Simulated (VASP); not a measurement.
Computed with PBE GGA, VASP's PBE PAW potentials (set 64) (plane waves; VASP).

Input for VASP

File POSCAR:
```
Se54
1
    8.9836451737   -14.0777017861    -0.6531992257
    7.1323729158    13.0152686965     0.3005775734
   -0.2998517338     0.4247293317    10.5675234809
Se
54
Direct
  0.5216628740   0.1977804569   0.8047991248
  0.9331109443   0.1143256061   0.8384914752
  0.0670624634   0.9253207035   0.5467808669
  0.4298400101   0.6316453799   0.8537094235
  0.9071435361   0.6816663640   0.8120812022
  0.0779273435   0.3801431677   0.2486985680
  0.3005305190   0.8167685463   0.4862894188
  0.4271995784   0.0742346474   0.2521810124
  0.4173984483   0.7054924964   0.3069044204
  0.0930121160   0.1962685095   0.8153195369
  0.3328569965   0.2451090276   0.4248661545
  0.8300834788   0.3993665674   0.7443475666
  0.1321217563   0.3730953793   0.7868486800
  0.0278563219   0.3594088644   0.4548102781
  0.6548555092   0.5315218429   0.6224386754
  0.0658404197   0.7755605331   0.4825867851
  0.6752952520   0.6878077601   0.7262821257
  0.8491004825   0.3829702524   0.2539355356
  0.2130764294   0.0169263480   0.6702145616
  0.3052347483   0.6185487254   0.9590197307
  0.8790755794   0.3224352267   0.9156893390
  0.3937028481   0.1740363028   0.9137167374
  0.8687175819   0.9955558751   0.5180935418
  0.7338418017   0.7310869264   0.1883274595
  0.1324073097   0.0089792013   0.9740604527
  0.3765053332   0.7551610780   0.1070891473
  0.4453206436   0.2192709610   0.1274943452
  0.7198627463   0.3823688886   0.3245563819
  0.5058921610   0.9351243224   0.8944102830
  0.0917396193   0.0130673425   0.1881481181
  0.8009942689   0.8757393394   0.0510723486
  0.6211194674   0.7744407800   0.5917920912
  0.5120303161   0.4910995106   0.0937700174
  0.4342652328   0.4774461249   0.8929544074
  0.1339179990   0.8523982945   0.9987769858
  0.3944804689   0.4202522383   0.4636908339
  0.7793815320   0.2654785334   0.0769955605
  0.1859728246   0.8260759177   0.3464481702
  0.1721035465   0.4205721106   0.5803590593
  0.2951501852   0.6600606000   0.4367759222
  0.6679993136   0.9987891963   0.8674748155
  0.1365782684   0.2703648361   0.2154399521
  0.5772036080   0.0978296028   0.2914700478
  0.5577243768   0.5089267710   0.4432997851
  0.4797903212   0.0311677790   0.7323040146
  0.0078969737   0.0983462131   0.1690468721
  0.9814751303   0.7204213763   0.0163904156
  0.7225490888   0.8826439493   0.4332244281
  0.6533160958   0.2287272881   0.4456001153
  0.7421612162   0.9937454562   0.0626924373
  0.6719519480   0.5756880521   0.0727439147
  0.8656647242   0.1267277441   0.6383396081
  0.9480076399   0.5676539505   0.7193336731
  0.2499906020   0.1843570329   0.6178135758
```

### INCAR
```
! general
SYSTEM   =  Se54
PREC     =  Normal
ENCUT    =  380   ! plane-wave cut-off (eV)
LREAL    =  Auto   ! projection in real space or not
LASPH    =  T
ISYM     =  0

! electronic loop
EDIFF    =  1E-5   ! SCF stop (eV)
NELM     =  100
NELMIN   =  4
ALGO     =  Fast   ! Davidson, then RMM-DIIS
LMAXMIX  =  4   ! l cut-off of mixed one-centre charges

! smearing
ISMEAR   =  0   ! Gaussian
SIGMA    =  0.05   ! width (eV)

! functional
GGA      =  PE

! ions
ISIF     =  2

! output
LWAVE    =  T
LCHARG   =  F
LORBIT   =  11
NEDOS    =  601   ! DOS grid
```

KPOINTS:
```
Automatic
0
gamma
 1 1 1
```

POTCAR, in this order: Se (PBE.64 set). Program: vasp_gam.

The resulting files:

OUTCAR:
```
 ion  position               nearest neighbor table
   1  0.522  0.198  0.805-  45 2.37  22 2.39
   2  0.933  0.114  0.838-  52 2.35  10 2.38
   3  0.067  0.925  0.547-  16 2.34  19 2.43
   4  0.430  0.632  0.854-  34 2.34  20 2.37
   5  0.907  0.682  0.812-  47 2.34  53 2.38
   6  0.078  0.380  0.249-  42 2.32  14 2.36
   7  0.301  0.817  0.486-  40 2.36  38 2.37
   8  0.427  0.074  0.252-  43 2.36  27 2.38
   9  0.417  0.705  0.307-  26 2.36  40 2.37
  10  0.093  0.196  0.815-   2 2.38  13 2.39
  11  0.333  0.245  0.425-  36 2.33  54 2.46
  12  0.830  0.399  0.744-  53 2.34  21 2.39
  13  0.132  0.373  0.787-  39 2.32  10 2.39
  14  0.028  0.359  0.455-   6 2.36  39 2.41
  15  0.655  0.532  0.622-  44 2.31  17 2.47
  16  0.066  0.776  0.483-   3 2.34  38 2.37
  17  0.675  0.688  0.726-  32 2.29  15 2.47
  18  0.849  0.383  0.254-  28 2.34  37 2.42
  19  0.213  0.017  0.670-  54 2.31   3 2.43
  20  0.305  0.619  0.959-  26 2.37   4 2.37
  21  0.879  0.322  0.916-  37 2.33  12 2.39
  22  0.394  0.174  0.914-  27 2.35   1 2.39
  23  0.869  0.996  0.518-  48 2.32  52 2.39
  24  0.734  0.731  0.188-  51 2.37  31 2.38
  25  0.132  0.009  0.974-  35 2.34  30 2.43
  26  0.377  0.755  0.107-   9 2.36  20 2.37
  27  0.445  0.219  0.127-  22 2.35   8 2.38
  28  0.720  0.382  0.325-  18 2.34  49 2.38
  29  0.506  0.935  0.894-  45 2.33  41 2.44
  30  0.092  0.013  0.188-  46 2.29  25 2.43
  31  0.801  0.876  0.051-  24 2.38  50 2.40
  32  0.621  0.774  0.592-  17 2.29  48 2.43
  33  0.512  0.491  0.094-  34 2.35  51 2.37
  34  0.434  0.477  0.893-   4 2.34  33 2.35
  35  0.134  0.852  0.999-  25 2.34  47 2.37
  36  0.394  0.420  0.464-  11 2.33  44 2.42
  37  0.779  0.265  0.077-  21 2.33  18 2.42
  38  0.186  0.826  0.346-   7 2.37  16 2.37
  39  0.172  0.421  0.580-  13 2.32  14 2.41
  40  0.295  0.660  0.437-   7 2.36   9 2.37
  41  0.668  0.999  0.867-  50 2.33  29 2.44
  42  0.137  0.270  0.215-   6 2.32  46 2.45
  43  0.577  0.098  0.291-   8 2.36  49 2.36
  44  0.558  0.509  0.443-  15 2.31  36 2.42
  45  0.480  0.031  0.732-  29 2.33   1 2.37
  46  0.008  0.098  0.169-  30 2.29  42 2.45
  47  0.981  0.720  0.016-   5 2.34  35 2.37
  48  0.723  0.883  0.433-  23 2.32  32 2.43
  49  0.653  0.229  0.446-  43 2.36  28 2.38
  50  0.742  0.994  0.063-  41 2.33  31 2.40
  51  0.672  0.576  0.073-  24 2.37  33 2.37
  52  0.866  0.127  0.638-   2 2.35  23 2.39
  53  0.948  0.568  0.719-  12 2.34   5 2.38
  54  0.250  0.184  0.618-  19 2.31  11 2.46
 Subroutine IBZKPT returns following result:
 Found      1 irreducible k-points:

 Following reciprocal coordinates:
            Coordinates               Weight
  0.000000  0.000000  0.000000      1.000000
   k-points           NKPTS =      1   k-points in BZ     NKDIM =      1   number of bands    NBANDS=    196
   number of dos      NEDOS =    601   number of ions     NIONS =     54
   total plane-waves  NPLWV = 288000
   dimension x,y,z NGX =    80 NGY =   72 NGZ =   50
   dimension x,y,z NGXF=   160 NGYF=  144 NGZF=  100
   ions per type =              54
   PREC   = normal    normal or accurate (medium, high low for compatibility)
   ISTART =      0    job   : 0-new  1-cont  2-samecut
   ICHARG =      2    charge: 1-file 2-atom 10-const
   ISPIN  =      1    spin polarized calculation?
   LNONCOLLINEAR =      F non collinear calculations
   LSORBIT =      F    spin-orbit coupling
   INIWAV =      1    electr: 0-lowe 1-rand  2-diag
   ENCUT  =  380.0 eV  27.93 Ry    5.28 a.u.  26.56 23.59 16.82*2*pi/ulx,y,z
...
```

### OSZICAR
```
       N       E                     dE             d eps       ncg     rms          rms(c)
DAV:   1     0.252145088450E+04    0.25215E+04   -0.11627E+05   400   0.109E+03
DAV:   2     0.139052743808E+03   -0.23824E+04   -0.23160E+04   544   0.222E+02
DAV:   3    -0.176042360538E+03   -0.31510E+03   -0.31125E+03   440   0.893E+01
DAV:   4    -0.188726894844E+03   -0.12685E+02   -0.12568E+02   544   0.186E+01
DAV:   5    -0.189096408874E+03   -0.36951E+00   -0.36836E+00   552   0.302E+00    0.276E+01
RMM:   6    -0.187403113708E+03    0.16933E+01   -0.96222E-01   421   0.181E+00    0.166E+01
RMM:   7    -0.186727949908E+03    0.67516E+00   -0.23456E+00   452   0.290E+00    0.917E-01
RMM:   8    -0.186747780339E+03   -0.19830E-01   -0.32642E-01   493   0.103E+00    0.357E-01
RMM:   9    -0.186758501003E+03   -0.10721E-01   -0.94538E-02   530   0.410E-01    0.227E-01
RMM:  10    -0.186760275255E+03   -0.17743E-02   -0.12176E-02   517   0.179E-01    0.784E-02
RMM:  11    -0.186760729992E+03   -0.45474E-03   -0.45551E-03   571   0.904E-02    0.448E-02
RMM:  12    -0.186760810024E+03   -0.80033E-04   -0.64490E-04   504   0.427E-02    0.164E-02
RMM:  13    -0.186760840578E+03   -0.30554E-04   -0.27416E-04   499   0.226E-02    0.520E-03
RMM:  14    -0.186760844282E+03   -0.37046E-05   -0.43583E-05   352   0.945E-03
   1 F= -.18676084E+03 E0= -.18676084E+03  d E =-.300506E-11
```

OUTCAR:
```
------------------------ aborting loop because EDIFF is reached ----------------------------------------
  FORCE on cell =-STRESS in cart. coord.  units (eV):
  Direction    XX          YY          ZZ          XY          YZ          ZX
  --------------------------------------------------------------------------------------
  Total        1.1853193      1.0726840      0.9452980     -0.3358221     -0.2083018      0.0312841
  in kB        0.8284820      0.7497552      0.6607185     -0.2347238     -0.1455931      0.0218661
  external PRESSURE =       0.7463186 kB  Pullay stress =       0.0000000 kB
  volume of cell :     2292.25
      direct lattice vectors                 reciprocal lattice vectors
     8.983645174-14.077701786 -0.653199226     0.059945997 -0.032920271  0.003024088
     7.132372916 13.015268696  0.300577573     0.064778583  0.041330057  0.000176946
    -0.299851734  0.424729332 10.567523481     0.001862848 -0.003210438  0.094811443
 POSITION                                       TOTAL-FORCE (eV/Angst)
 -----------------------------------------------------------------------------------
      5.85576     -4.42783      8.22343        -0.018395      0.083788      0.045042
      8.94673    -11.29195      8.28563        -0.030835     -0.008988     -0.042223
      7.03824     11.33145      6.01245         0.013982     -0.026021     -0.039801
      8.11067      2.53247      8.93068        -0.002303      0.023028     -0.069954
     12.76785     -3.55351      8.19404        -0.049905     -0.034581     -0.116556
      3.33682      3.95626      2.69149         0.054611      0.050031     -0.042227
      8.37954      6.60622      5.18807         0.063582     -0.030722      0.049780
      4.29166     -4.94070      2.40820        -0.018826      0.000901     -0.008542
      8.68957      3.43651      3.18263         0.012960     -0.006252     -0.003730
      1.99097      1.59138      8.61415         0.016476      0.007281      0.004906
      4.61108     -1.31525      4.34604        -0.030938      0.014853     -0.027510
     10.08241     -6.17166      7.44374        -0.057127      0.006965     -0.019659
      3.61205      3.33016      8.34088        -0.013771      0.004909      0.005263
      2.67731      4.47882      4.89605        -0.103947      0.085524     -0.024259
      9.48736     -2.03659      6.30965         0.006207      0.053717     -0.022014
      5.97837      9.37222      5.28986        -0.054935      0.010684      0.029252
     10.75454     -0.24613      7.44064         0.069858      0.034477      0.095655
     10.28336     -6.86107      2.24395         0.055349     -0.020719      0.046514
      1.83396     -2.49467      6.94841         0.052640     -0.040632      0.025021
      6.86628      4.16090     10.12101         0.016814      0.030353      0.047914
      9.92246     -7.78986      9.19927         0.018286     -0.049602     -0.010460
      4.50420     -2.88922      9.45087         0.032602     -0.036201     -0.048013
     14.74958      0.94793      5.20676        -0.019620     -0.055949      0.009677
     11.75049     -0.73553      1.73056         0.017622      0.005828     -0.018348
      0.96147     -1.33341     10.20962         0.042127      0.024683     -0.065717
      8.73637      4.57378      1.11272        -0.036272      0.024108     -0.023445
      5.52630     -3.36107      1.12232        -0.011809     -0.015791      0.057354
      9.09687     -5.01953      3.07447        -0.025475      0.011137     -0.009563
     10.94622      5.42898      9.40233         0.015980     -0.106105      0.035019
      0.86094     -1.04150      1.93226         0.055050     -0.067287      0.104626
     13.42663      0.14352      0.27973        -0.067889     -0.009067      0.025900
     10.92607      1.58697      6.08084        -0.041534     -0.047730     -0.035522
      8.07449     -0.77659      0.80407        -0.037401      0.021983      0.071863
      7.03885      0.47990      9.29616        -0.014870     -0.044086     -0.017902
      6.98321      9.63315     10.72334        -0.018234     -0.069257     -0.015925
      6.40223      0.11326      4.76871         0.000085      0.010544      0.011889
      8.87209     -7.48392      0.38436        -0.022331      0.018446     -0.022764
      7.45871      8.28068      3.78792        -0.009892     -0.021135     -0.063473
      4.37177      3.29753      6.14695         0.129151     -0.038514      0.029940
      7.22835      4.62134      4.62125        -0.012672      0.034809     -0.029559
     12.86469      3.96406      9.03094        -0.032188      0.006427     -0.021644
      3.09071      1.68767      2.26872         0.021390     -0.051509      0.017104
      5.79575     -6.72863      2.73249         0.003222     -0.036051      0.012174
      8.50733     -1.03938      4.47325        -0.030349     -0.071318     -0.025503
      4.31298     -6.03766      7.43461         0.024931      0.043391     -0.045634
      0.72170      1.24063      1.81081        -0.084258      0.148722     -0.010659
     13.95062     -4.43347     -0.25135        -0.025937      0.005168      0.055968
     12.65657      1.50002      4.37144        -0.043803      0.016381      0.014424
      7.36691     -6.03098      4.35089        -0.016364      0.021209      0.018963
     13.73628      2.51257      0.47642         0.035032     -0.026642     -0.003115
     10.12079     -1.93591      0.50284         0.036715     -0.002464     -0.000650
      8.48929    -10.26605      6.21831         0.015809     -0.007761      0.045895
     12.34959     -5.65208      7.15296         0.056000      0.061968      0.018890
      3.37548     -0.85743      6.42088         0.065402      0.063068      0.005333
 -----------------------------------------------------------------------------------
    total drift:                                0.058768     -0.038686     -0.047445
  FREE ENERGIE OF THE ION-ELECTRON SYSTEM (eV)
  ---------------------------------------------------
  free  energy   TOTEN  =      -186.7608442824 eV

  energy  without entropy=     -186.7608442824  energy(sigma->0) =     -186.76084428

 total charge

# of ion       s       p       d       tot
------------------------------------------
    1        1.498   2.202   0.049   3.748
    2        1.505   2.176   0.057   3.738
    3        1.499   2.204   0.048   3.751
    4        1.499   2.201   0.054   3.755
    5        1.499   2.200   0.053   3.753
    6        1.498   2.191   0.062   3.751
    7        1.497   2.201   0.053   3.751
    8        1.497   2.204   0.051   3.752
    9        1.499   2.201   0.052   3.752
   10        1.499   2.201   0.050   3.750
   11        1.501   2.192   0.047   3.741
   12        1.498   2.203   0.052   3.753
   13        1.499   2.193   0.057   3.748
   14        1.503   2.196   0.048   3.747
   15        1.497   2.204   0.048   3.748
   16        1.498   2.198   0.055   3.752
   17        1.502   2.190   0.053   3.744
   18        1.499   2.199   0.050   3.748
   19        1.500   2.186   0.055   3.742
   20        1.497   2.201   0.052   3.750
   21        1.505   2.187   0.056   3.748
   22        1.503   2.185   0.054   3.742
   23        1.500   2.199   0.055   3.753
   24        1.505   2.179   0.053   3.738
   25        1.503   2.193   0.051   3.747
   26        1.501   2.197   0.055   3.752
   27        1.504   2.188   0.054   3.746
   28        1.499   2.193   0.055   3.747
   29        1.502   2.198   0.050   3.750
   30        1.499   2.197   0.057   3.753
...
```
(Selected blocks of OUTCAR.)
